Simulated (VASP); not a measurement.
Output of a VASP run:

OUTCAR:
```
 ion  position               nearest neighbor table
   1  0.333  0.667  0.250-   2 2.69   2 2.69   2 2.73   2 2.73   2 2.77   2 2.77
   2  0.695  0.362  0.750-   1 2.69   1 2.69   1 2.73   1 2.73   1 2.77   1 2.77
  LATTYP: Found a base centered orthorhombic cell.
 ALAT       =     2.7973440000
 B/A-ratio  =     1.7259972317
 C/A-ratio  =     1.5758380092
 Subroutine PRICEL returns:
 Original cell was already a primitive cell.
 Subroutine GETGRP returns: Found  4 space group operations
The static configuration has the point symmetry C_1 .
 The point group associated with its full space group is C_2h.
The dynamic configuration has the point symmetry C_1 .
 Subroutine INISYM returns: Found  4 space group operations
 Subroutine IBZKPT returns following result:
 Found    425 irreducible k-points:

 Following reciprocal coordinates:
            Coordinates               Weight
  0.000000  0.000000  0.000000      1.000000
  0.076923 -0.000000  0.000000      2.000000
 -0.000000  0.076923  0.000000      2.000000
  0.153846  0.000000  0.000000      2.000000
  0.000000  0.153846  0.000000      2.000000
  0.230769  0.000000  0.000000      2.000000
  0.000000  0.230769  0.000000      2.000000
  0.307692  0.000000  0.000000      2.000000
  0.000000  0.307692  0.000000      2.000000
  0.384615  0.000000  0.000000      2.000000
  0.000000  0.384615  0.000000      2.000000
  0.461538 -0.000000  0.000000      2.000000
 -0.000000  0.461538  0.000000      2.000000
  0.076923  0.076923  0.000000      2.000000
  0.153846  0.076923  0.000000      2.000000
  0.076923  0.153846  0.000000      2.000000
  0.230769  0.076923  0.000000      2.000000
  0.076923  0.230769  0.000000      2.000000
  0.307692  0.076923  0.000000      2.000000
  0.076923  0.307692  0.000000      2.000000
  0.384615  0.076923  0.000000      2.000000
  0.076923  0.384615  0.000000      2.000000
  0.461538  0.076923  0.000000      2.000000
  0.076923  0.461538  0.000000      2.000000
 -0.461538  0.076923  0.000000      2.000000
  0.076923 -0.461538  0.000000      2.000000
 -0.384615  0.076923  0.000000      2.000000
  0.076923 -0.384615  0.000000      2.000000
 -0.307692  0.076923  0.000000      2.000000
  0.076923 -0.307692  0.000000      2.000000
 -0.230769  0.076923  0.000000      2.000000
  0.076923 -0.230769  0.000000      2.000000
 -0.153846  0.076923  0.000000      2.000000
  0.076923 -0.153846  0.000000      2.000000
 -0.076923  0.076923  0.000000      2.000000
  0.153846  0.153846  0.000000      2.000000
  0.230769  0.153846  0.000000      2.000000
  0.153846  0.230769  0.000000      2.000000
  0.307692  0.153846  0.000000      2.000000
  0.153846  0.307692  0.000000      2.000000
   k-points           NKPTS =    425   k-points in BZ     NKDIM =    425   number of bands    NBANDS=     12
   number of dos      NEDOS =    301   number of ions     NIONS =      2
   total plane-waves  NPLWV =   9720
   dimension x,y,z NGX =    18 NGY =   18 NGZ =   30
   dimension x,y,z NGXF=    36 NGYF=   36 NGZF=   60
   ions per type =               2
   PREC   = accura    normal or accurate (medium, high low for compatibility)
   ISTART =      0    job   : 0-new  1-cont  2-samecut
   ICHARG =      2    charge: 1-file 2-atom 10-const
   ISPIN  =      1    spin polarized calculation?
   LNONCOLLINEAR =      F non collinear calculations
   LSORBIT =      F    spin-orbit coupling
   INIWAV =      1    electr: 0-lowe 1-rand  2-diag
   ENCUT  =  400.0 eV  29.40 Ry    5.42 a.u.   4.55  4.55  7.19*2*pi/ulx,y,z
   NELM   =    100;   NELMIN=  2; NELMDL= -5     # of ELM steps
   EDIFF  = 0.1E-05   stopping-criterion for ELM
   LREAL  =      F    real-space projection
   NLSPLINE    = F    spline interpolate recip. space projectors
   LMAXMIX     =    6 max onsite mixed and CHGCAR
   VOSKOWN=      0    Vosko Wilk Nusair interpolation
   EDIFFG = 0.1E-04   stopping-criterion for IOM
...
```

OSZICAR:
```
       N       E                     dE             d eps       ncg     rms          rms(c)
DAV:   1     0.768796570456E+02    0.76880E+02   -0.65252E+03 10208   0.102E+03
DAV:   2    -0.185949359225E+02   -0.95475E+02   -0.86240E+02 11464   0.354E+02
DAV:   3    -0.237935492055E+02   -0.51986E+01   -0.48479E+01 12308   0.669E+01
DAV:   4    -0.239115387786E+02   -0.11799E+00   -0.11615E+00 11108   0.962E+00
DAV:   5    -0.239131107069E+02   -0.15719E-02   -0.15711E-02 12024   0.922E-01    0.203E+01
DAV:   6    -0.227302110377E+02    0.11829E+01   -0.14499E+00 10932   0.110E+01    0.872E+00
DAV:   7    -0.224217230313E+02    0.30849E+00   -0.87282E-01 12060   0.838E+00    0.381E-01
DAV:   8    -0.224159958606E+02    0.57272E-02   -0.70967E-03 10468   0.666E-01    0.228E-01
DAV:   9    -0.224138171630E+02    0.21787E-02   -0.12196E-03 11244   0.405E-01    0.493E-02
DAV:  10    -0.224138530699E+02   -0.35907E-04   -0.54210E-05 11196   0.746E-02    0.111E-02
DAV:  11    -0.224138280336E+02    0.25036E-04   -0.48796E-06 10700   0.250E-02    0.107E-03
DAV:  12    -0.224138268677E+02    0.11659E-05   -0.16205E-07  5352   0.509E-03    0.752E-04
DAV:  13    -0.224138267431E+02    0.12466E-06   -0.27032E-08  5308   0.171E-03
   1 F= -.22413827E+02 E0= -.22414097E+02  d E =0.811321E-03
```

File OUTCAR:
```
------------------------ aborting loop because EDIFF is reached ----------------------------------------
  FORCE on cell =-STRESS in cart. coord.  units (eV):
  Direction    XX          YY          ZZ          XY          YZ          ZX
  --------------------------------------------------------------------------------------
  Total       -2.8174395     -2.4888181     -3.1327710     -0.2052628      0.0000000      0.0000000
  in kB     -151.6372444   -133.9505316   -168.6086823    -11.0474358      0.0000000      0.0000000
  external PRESSURE =    -151.3988194 kB  Pullay stress =       0.0000000 kB
  volume of cell :       29.77
      direct lattice vectors                 reciprocal lattice vectors
     1.398672000 -2.414104000  0.000000000     0.357481954 -0.207116181  0.000000000
     1.398672000  2.414104000  0.000000000     0.357481954  0.207116181  0.000000000
     0.000000000  0.000000000  4.408161000     0.000000000  0.000000000  0.226851968
 POSITION                                       TOTAL-FORCE (eV/Angst)
 -----------------------------------------------------------------------------------
      1.39867      0.80470      1.10204         0.610059      0.026971      0.000000
      1.47912     -0.80470      3.30612        -0.610059     -0.026971     -0.000000
 -----------------------------------------------------------------------------------
    total drift:                                0.000001      0.000000      0.000000
  FREE ENERGIE OF THE ION-ELECTRON SYSTEM (eV)
  ---------------------------------------------------
  free  energy   TOTEN  =       -22.4138267431 eV

  energy  without entropy=      -22.4146380636  energy(sigma->0) =      -22.41409718
```
(Selected blocks of OUTCAR.)

POSCAR:
```
Os
1
    1.3986720000    -2.4141040000     0.0000000000
    1.3986720000     2.4141040000     0.0000000000
    0.0000000000     0.0000000000     4.4081610000
Os
2
Direct
  0.3333330000   0.6666670000   0.2500000000
  0.6954270000   0.3620930000   0.7500000000
```

Task: Reconstruct the remaining input files.

Result: Several could match; the one computed here: the input of the run itself, PBE GGA, plane waves, VASP's PBE PAW potentials (set 64).

INCAR:
```
ALGO  =  Normal
EDIFF  =  1E-6
ENCUT  =  400
GGA  =  PE
ISIF  =  2
ISMEAR  =  1
LASPH  =  .TRUE.
LCHARG  =  .FALSE.
LMAXMIX  =  6
LREAL  =  .FALSE.
LWAVE  =  .FALSE.
NELM  =  100
PREC  =  Accurate
SIGMA  =  0.1
SYSTEM  =  Os
```

### KPOINTS
```
K-points
0
Gamma
13 13 8
0 0 0
```

POTCAR, in this order: Os (PBE.64 set). Program: vasp_std.

The compound is Os in the hcp structure. The cell was not relaxed at this level, atoms are displaced from their ideal sites.
